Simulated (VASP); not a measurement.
Computed with PBE GGA, VASP's PBE PAW potentials (set 64) (plane waves; VASP).

A VASP calculation is set up with these files.

### KPOINTS
```
K-points
0
gamma
 10 10 10
```

**INCAR**
```
SYSTEM  =  HgSe
PREC  =  Accurate; ENCUT  =  480; LREAL  =  .FALSE.
LASPH  =  .TRUE.
EDIFF  =  1E-7; NELM  =  100; ALGO  =  Normal
LMAXMIX  =  6
ISMEAR  =  1; SIGMA  =  0.1
GGA  =  PE
ISIF  =  2
LWAVE  =  .FALSE.; LCHARG  =  .FALSE.
```

File POSCAR:
```
HgSe
1
   -0.0000000000     3.1346522976     3.1346522976
    3.1346522976     0.0000000000     3.1346522976
    3.1346522976     3.1346522976    -0.0000000000
Hg Se
1 1
Direct
  1.0000000000   1.0000000000   1.0000000000
  0.2500000000   0.2500000000   0.2500000000
```

POTCAR, in this order: Hg Se (PBE.64 set). Program: vasp_std.

Output

OUTCAR:
```
 ion  position               nearest neighbor table
   1  0.000  0.000  0.000-   2 2.71   2 2.71   2 2.71   2 2.71
   2  0.250  0.250  0.250-   1 2.71   1 2.71   1 2.71   1 2.71
  LATTYP: Found a face centered cubic cell.
 ALAT       =     6.2693045952
 Subroutine PRICEL returns:
 Original cell was already a primitive cell.
 Subroutine GETGRP returns: Found 24 space group operations
The static configuration has the point symmetry T_d .
The dynamic configuration has the point symmetry T_d .
 Subroutine INISYM returns: Found 24 space group operations
 Subroutine IBZKPT returns following result:
 Found     47 irreducible k-points:

 Following reciprocal coordinates:
            Coordinates               Weight
  0.000000  0.000000  0.000000      1.000000
  0.100000  0.000000  0.000000      8.000000
  0.200000  0.000000  0.000000      8.000000
  0.300000  0.000000  0.000000      8.000000
  0.400000  0.000000  0.000000      8.000000
  0.500000  0.000000  0.000000      4.000000
  0.100000  0.100000  0.000000      6.000000
  0.200000  0.100000  0.000000     24.000000
  0.300000  0.100000  0.000000     24.000000
  0.400000  0.100000  0.000000     24.000000
  0.500000  0.100000  0.000000     24.000000
 -0.400000  0.100000  0.000000     24.000000
 -0.300000  0.100000  0.000000     24.000000
 -0.200000  0.100000  0.000000     24.000000
 -0.100000  0.100000  0.000000     12.000000
  0.200000  0.200000  0.000000      6.000000
  0.300000  0.200000  0.000000     24.000000
  0.400000  0.200000  0.000000     24.000000
  0.500000  0.200000  0.000000     24.000000
 -0.400000  0.200000  0.000000     24.000000
 -0.300000  0.200000  0.000000     24.000000
 -0.200000  0.200000  0.000000     12.000000
  0.300000  0.300000  0.000000      6.000000
  0.400000  0.300000  0.000000     24.000000
  0.500000  0.300000  0.000000     24.000000
 -0.400000  0.300000  0.000000     24.000000
 -0.300000  0.300000  0.000000     12.000000
  0.400000  0.400000  0.000000      6.000000
  0.500000  0.400000  0.000000     24.000000
 -0.400000  0.400000  0.000000     12.000000
  0.500000  0.500000  0.000000      3.000000
  0.300000  0.200000  0.100000     24.000000
  0.400000  0.200000  0.100000     48.000000
  0.500000  0.200000  0.100000     48.000000
 -0.400000  0.200000  0.100000     24.000000
  0.400000  0.300000  0.100000     24.000000
  0.500000  0.300000  0.100000     48.000000
 -0.400000  0.300000  0.100000     48.000000
 -0.300000  0.300000  0.100000     48.000000
 -0.200000  0.300000  0.100000     24.000000
   k-points           NKPTS =     47   k-points in BZ     NKDIM =     47   number of bands    NBANDS=     13
   number of dos      NEDOS =    301   number of ions     NIONS =      2
   total plane-waves  NPLWV =  32768
   dimension x,y,z NGX =    32 NGY =   32 NGZ =   32
   dimension x,y,z NGXF=    64 NGYF=   64 NGZF=   64
   ions per type =               1   1
   PREC   = accura    normal or accurate (medium, high low for compatibility)
   ISTART =      0    job   : 0-new  1-cont  2-samecut
   ICHARG =      2    charge: 1-file 2-atom 10-const
   ISPIN  =      1    spin polarized calculation?
   LNONCOLLINEAR =      F non collinear calculations
   LSORBIT =      F    spin-orbit coupling
   INIWAV =      1    electr: 0-lowe 1-rand  2-diag
   ENCUT  =  480.0 eV  35.28 Ry    5.94 a.u.   7.92  7.92  7.92*2*pi/ulx,y,z
   NELM   =    100;   NELMIN=  2; NELMDL= -5     # of ELM steps
   EDIFF  = 0.1E-06   stopping-criterion for ELM
   LREAL  =      F    real-space projection
   NLSPLINE    = F    spline interpolate recip. space projectors
   LMAXMIX     =    6 max onsite mixed and CHGCAR
...
```

### OSZICAR
```
       N       E                     dE             d eps       ncg     rms          rms(c)
DAV:   1     0.107206114203E+03    0.10721E+03   -0.82231E+03  1230   0.115E+03
DAV:   2     0.308051880348E+00   -0.10690E+03   -0.10166E+03  1362   0.268E+02
DAV:   3    -0.436799191603E+01   -0.46760E+01   -0.46525E+01  1482   0.576E+01
DAV:   4    -0.439380278976E+01   -0.25811E-01   -0.25808E-01  1322   0.441E+00
DAV:   5    -0.439395665113E+01   -0.15386E-03   -0.15386E-03  1437   0.322E-01    0.676E+00
DAV:   6    -0.409782688585E+01    0.29613E+00   -0.62778E-01  1762   0.118E+01    0.539E+00
DAV:   7    -0.408982946641E+01    0.79974E-02   -0.11953E-01  1302   0.281E+00    0.253E+00
DAV:   8    -0.408917449743E+01    0.65497E-03   -0.13778E-02  1307   0.166E+00    0.194E-01
DAV:   9    -0.408902304257E+01    0.15145E-03   -0.20512E-03  1422   0.694E-01    0.693E-02
DAV:  10    -0.408902768257E+01   -0.46400E-05   -0.19609E-04  1287   0.199E-01    0.332E-02
DAV:  11    -0.408904508040E+01   -0.17398E-04   -0.53520E-05  1287   0.833E-02    0.124E-02
DAV:  12    -0.408904271930E+01    0.23611E-05   -0.11698E-05  1348   0.502E-02    0.517E-03
DAV:  13    -0.408904301739E+01   -0.29809E-06   -0.17548E-06  1272   0.891E-03    0.318E-03
DAV:  14    -0.408904292874E+01    0.88648E-07   -0.13266E-07  1065   0.397E-03
   1 F= -.40890429E+01 E0= -.40891058E+01  d E =0.188568E-03
```

File OUTCAR:
```
------------------------ aborting loop because EDIFF is reached ----------------------------------------
  FORCE on cell =-STRESS in cart. coord.  units (eV):
  Direction    XX          YY          ZZ          XY          YZ          ZX
  --------------------------------------------------------------------------------------
  Total        0.0048262      0.0048262      0.0048262     -0.0000000      0.0000000      0.0000000
  in kB        0.1255204      0.1255204      0.1255204     -0.0000000      0.0000000      0.0000000
  external PRESSURE =       0.1255204 kB  Pullay stress =       0.0000000 kB
  volume of cell :       61.60
      direct lattice vectors                 reciprocal lattice vectors
     0.000000000  3.134652298  3.134652298    -0.159507324  0.159507324  0.159507324
     3.134652298  0.000000000  3.134652298     0.159507324 -0.159507324  0.159507324
     3.134652298  3.134652298  0.000000000     0.159507324  0.159507324 -0.159507324
  FREE ENERGIE OF THE ION-ELECTRON SYSTEM (eV)
  ---------------------------------------------------
  free  energy   TOTEN  =        -4.0890429287 eV

  energy  without entropy=       -4.0892314965  energy(sigma->0) =       -4.08910578
```
(Selected blocks of OUTCAR.)

OUTCAR:
```
 val. band max:        0.8284810041   @ k =   0.1000   0.0000   0.0000

 cond. band min:       0.9148227774   @ k =   0.0000   0.0000   0.0000


 Fermi energy:         0.9141546226

 k-point     1 :       0.0000    0.0000    0.0000
  band No.  band energies     occupation
      1     -11.9467      2.00000
      2      -5.7494      2.00000
      3      -5.7494      2.00000
      4      -5.7494      2.00000
      5      -5.1522      2.00000
      6      -5.1522      2.00000
      7      -0.1342      2.00000
      8       0.9148      0.98869
      9       0.9148      0.98869
     10       0.9148      0.98869
     11       6.5077      0.00000
     12       6.5077      0.00000
     13       6.5077      0.00000

 k-point     2 :       0.1000    0.0000    0.0000
  band No.  band energies     occupation
      1     -11.9119      2.00000
      2      -5.7330      2.00000
      3      -5.7330      2.00000
      4      -5.7300      2.00000
      5      -5.1534      2.00000
      6      -5.1534      2.00000
      7      -0.6932      2.00000
      8       0.8285      2.00634
      9       0.8285      2.00634
     10       1.3289     -0.00000
     11       6.2343      0.00000
     12       6.6346      0.00000
     13       6.6346      0.00000

 k-point     3 :       0.2000    0.0000    0.0000
  band No.  band energies     occupation
      1     -11.8190      2.00000
      2      -5.6921      2.00000
      3      -5.6921      2.00000
      4      -5.6528      2.00000
      5      -5.1528      2.00000
      6      -5.1528      2.00000
      7      -1.6438      2.00000
      8       0.6139      2.00018
      9       0.6139      2.00018
     10       1.8008     -0.00000
     11       6.1066      0.00000
     12       6.9147      0.00000
     13       6.9147      0.00000

 k-point     4 :       0.3000    0.0000    0.0000
  band No.  band energies     occupation
      1     -11.7010      2.00000
      2      -5.6474      2.00000
      3      -5.6474      2.00000
...
```

Unless said otherwise, spin-orbit coupling is left out, though it shifts the bands of the heavy elements here.

The compound is HgSe in the zinc blende structure. It was relaxed first, which changed the volume by +10 %.
